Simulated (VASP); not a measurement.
These are optB88-vdW, VASP's PBE PAW potentials (set 64) (plane waves; VASP) values and carry that method's errors. For the first row: Settings: 520 eV cut-off, 8×8×8 Γ-centred mesh, first-order Methfessel-Paxton smearing of 0.10 eV, potentials Ti_sv Pt.

| system | energy (eV/atom) |
|---|---|
| Pt3Ti (L1_2) | -4.6924 |
| Ti (hcp) | -4.7930 |
| Pt (fcc) | -3.5043 |

The references are the elements' solids at the same level; no temperature or zero-point terms are added.  Spin-orbit coupling is left out; its effect on platinum's energy largely cancels between the compound and the elements.

Q: What is the formation energy per atom of Pt3Ti?

A: The references average (1×(-4.7930) + 3×(-3.5043))/4 = -3.8265 eV, so the formation energy is -4.6924 − (-3.8265) = -0.866 eV/atom.
